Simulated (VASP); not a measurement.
These are PBE GGA + U (Dudarev), VASP's PBE PAW potentials (set 64) (plane waves; VASP) values and carry that method's errors.

VASP input:

INCAR:
```
SYSTEM = KNbO3
PREC = Accurate
ENCUT = 400
EDIFF = 1E-6
NELM = 100
ALGO = Normal
LREAL = .FALSE.
LASPH = .TRUE.
ISMEAR = -1
SIGMA = 0.05
GGA = PE
LMAXMIX = 4
LWAVE = .FALSE.
LCHARG = .FALSE.
ISIF = 2
LDAU = .TRUE.
LDAUTYPE = 2
LDAUL = -1 2 -1
LDAUU = 0 1.0 0
LDAUJ = 0 0 0
```

### KPOINTS
```
Automatic mesh
0
Gamma
7 7 7
0 0 0
```

### POSCAR
```
KNbO3
1
    3.9311580000     0.0000000000     0.0000000000
    0.0000000000     3.9311580000     0.0000000000
    0.0000000000     0.0000000000     3.9311580000
K Nb O
1 1 3
Direct
  0.0000000000   0.0000000000   0.0000000000
  0.5000000000   0.5000000000   0.5000000000
  0.5000000000   0.0000000000   0.5000000000
  0.0000000000   0.5000000000   0.5000000000
  0.5000000000   0.5000000000   0.0000000000
```

POTCAR, in this order: K_sv Nb_sv O (PBE.64 set). Program: vasp_std.

Output

**OUTCAR**
```
 ion  position               nearest neighbor table
   1  0.000  0.000  0.000-   3 2.78   4 2.78   5 2.78   3 2.78   4 2.78   4 2.78   5 2.78   4 2.78
                             3 2.78   5 2.78   3 2.78   5 2.78   2 3.40   2 3.40   2 3.40   2 3.40
   2  0.500  0.500  0.500-   3 1.97   4 1.97   5 1.97   5 1.97   3 1.97   4 1.97   1 3.40   1 3.40
                             1 3.40   1 3.40   1 3.40   1 3.40   1 3.40   1 3.40
   3  0.500  0.000  0.500-   2 1.97   2 1.97   1 2.78   1 2.78   1 2.78   1 2.78
   4  0.000  0.500  0.500-   2 1.97   2 1.97   1 2.78   1 2.78   1 2.78   1 2.78
   5  0.500  0.500  0.000-   2 1.97   2 1.97   1 2.78   1 2.78   1 2.78   1 2.78
  LATTYP: Found a simple cubic cell.
 ALAT       =     3.9311580000
 Subroutine PRICEL returns:
 Original cell was already a primitive cell.
 Subroutine GETGRP returns: Found 48 space group operations
The static configuration has the point symmetry O_h .
The dynamic configuration has the point symmetry O_h .
 Subroutine INISYM returns: Found 48 space group operations
 Subroutine IBZKPT returns following result:
 Found     20 irreducible k-points:

 Following reciprocal coordinates:
            Coordinates               Weight
  0.000000  0.000000  0.000000      1.000000
  0.142857  0.000000  0.000000      6.000000
  0.285714  0.000000  0.000000      6.000000
  0.428571  0.000000  0.000000      6.000000
...
```

OSZICAR:
```
       N       E                     dE             d eps       ncg     rms          rms(c)
DAV:   1     0.347436515833E+03    0.34744E+03   -0.20232E+04   960   0.141E+03
DAV:   2    -0.250244420356E+02   -0.37246E+03   -0.36466E+03  1264   0.486E+02
DAV:   3    -0.462804831676E+02   -0.21256E+02   -0.21222E+02  1600   0.105E+02
DAV:   4    -0.470603590647E+02   -0.77988E+00   -0.77952E+00  1496   0.167E+01
DAV:   5    -0.470768465772E+02   -0.16488E-01   -0.16487E-01  1416   0.202E+00    0.197E+01
DAV:   6    -0.378858295313E+02    0.91910E+01   -0.50295E+01  1400   0.515E+01    0.824E+00
DAV:   7    -0.378834902831E+02    0.23392E-02   -0.34576E+00  1432   0.121E+01    0.453E+00
DAV:   8    -0.378874191490E+02   -0.39289E-02   -0.40859E-01  1632   0.486E+00    0.969E-01
DAV:   9    -0.378891879590E+02   -0.17688E-02   -0.19460E-02  1456   0.114E+00    0.468E-01
DAV:  10    -0.378903060382E+02   -0.11181E-02   -0.58938E-03  1440   0.668E-01    0.660E-02
DAV:  11    -0.378903099350E+02   -0.38968E-05   -0.47373E-04  1400   0.211E-01    0.442E-02
DAV:  12    -0.378903312736E+02   -0.21339E-04   -0.70124E-05  1512   0.686E-02    0.821E-03
DAV:  13    -0.378903318558E+02   -0.58221E-06   -0.51424E-06  1304   0.189E-02
   1 F= -.37890332E+02 E0= -.37890332E+02  d E =-.205486E-08
```

OUTCAR:
```
------------------------ aborting loop because EDIFF is reached ----------------------------------------
  FORCE on cell =-STRESS in cart. coord.  units (eV):
  Direction    XX          YY          ZZ          XY          YZ          ZX
  --------------------------------------------------------------------------------------
  Total        4.0005134      4.0005134      4.0005134      0.0000000      0.0000000     -0.0000000
  in kB      105.5030016    105.5030016    105.5030016      0.0000000      0.0000000     -0.0000000
  external PRESSURE =     105.5030016 kB  Pullay stress =       0.0000000 kB
  volume of cell :       60.75
      direct lattice vectors                 reciprocal lattice vectors
     3.931158000  0.000000000  0.000000000     0.254377972  0.000000000  0.000000000
     0.000000000  3.931158000  0.000000000     0.000000000  0.254377972  0.000000000
     0.000000000  0.000000000  3.931158000     0.000000000  0.000000000  0.254377972
 POSITION                                       TOTAL-FORCE (eV/Angst)
 -----------------------------------------------------------------------------------
      0.00000      0.00000      0.00000         0.000000      0.000000      0.000000
      1.96558      1.96558      1.96558         0.000000      0.000000      0.000000
      1.96558      0.00000      1.96558         0.000000      0.000000      0.000000
      0.00000      1.96558      1.96558         0.000000      0.000000      0.000000
      1.96558      1.96558      0.00000         0.000000      0.000000      0.000000
 -----------------------------------------------------------------------------------
    total drift:                                0.000000      0.000000      0.000000
  FREE ENERGIE OF THE ION-ELECTRON SYSTEM (eV)
  ---------------------------------------------------
  free  energy   TOTEN  =       -37.8903318558 eV

  energy  without entropy=      -37.8903318537  energy(sigma->0) =      -37.89033185
```
(Selected blocks of OUTCAR.)

At this cut-off the stress carries a Pulay error, which pulls relaxed volumes low.

The structure is a typed KNbO3 crystal (Pm-3m). The cell was not relaxed at this level. The run is one of a series of settings (LDAU = .TRUE., LDAUJ = 0 0 0, LDAUL = -1 2 -1, LDAUTYPE = 2, LDAUU = 0 1.0 0 against the base run), some of them coarse on purpose.
